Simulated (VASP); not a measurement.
These are LDA (Ceperley-Alder, Perdew-Zunger), VASP's LDA PAW potentials (set 64) (plane waves; VASP 6.6.1) values and carry that method's errors.

Input for VASP

### POSCAR
```
Sn
1.0
  0.0000000000   3.2445000000   3.2445000000
  3.2445000000   0.0000000000   3.2445000000
  3.2445000000   3.2445000000   0.0000000000
Sn
2
direct
  0.0000000000   0.0000000000   0.0000000000
  0.2500000000   0.2500000000   0.2500000000
```

### INCAR
```
SYSTEM  =  Sn
PREC  =  Accurate; ENCUT  =  400; LREAL  =  .FALSE.
LASPH  =  .TRUE.
EDIFF  =  1E-6; NELM  =  100; ALGO  =  Normal
LMAXMIX  =  4
ISMEAR  =  0; SIGMA  =  0.05
IBRION  =  2; NSW  =  60; ISIF  =  3
EDIFFG  =  -0.01
LWAVE  =  .FALSE.; LCHARG  =  .FALSE.
```

KPOINTS:
```
Automatic mesh
0
Gamma
6 6 6
0 0 0
```

POTCAR, in this order: Sn_d (LDA.64 set). Program: vasp_std.

Unless said otherwise, spin-orbit coupling is left out, though it shifts the bands of the heavy elements here.

Estimate the energy per atom (σ→0), volume per atom, band gap (on the k-mesh).

```yaml
energy per atom (σ→0): -4.453 eV/atom
band gap (on the k-mesh): none (metal, semimetal or under 0.01 eV)
volume_per_atom: 33.96 Å³/atom
```

**OSZICAR**
```
...
   2 F= -.89066752E+01 E0= -.89064140E+01  d E =-.284403E-03
       N       E                     dE             d eps       ncg     rms          rms(c)
DAV:   1    -0.890781530217E+01   -0.11399E-02   -0.24476E-02   636   0.276E+00    0.176E-01
DAV:   2    -0.890692683735E+01    0.88846E-03   -0.16013E-03   728   0.711E-01    0.780E-02
DAV:   3    -0.890672444202E+01    0.20240E-03   -0.61915E-04   748   0.422E-01    0.115E-02
DAV:   4    -0.890671354419E+01    0.10898E-04   -0.25386E-05   622   0.664E-02    0.301E-03
DAV:   5    -0.890671265222E+01    0.89197E-06   -0.10896E-06   358   0.132E-02
   3 F= -.89067127E+01 E0= -.89064514E+01  d E =-.321877E-03
```

The compound is Sn in the diamond structure, grey tin, stable below 13 °C. This run relaxes it. Symmetry was kept, so distortions that lower it aren't found.
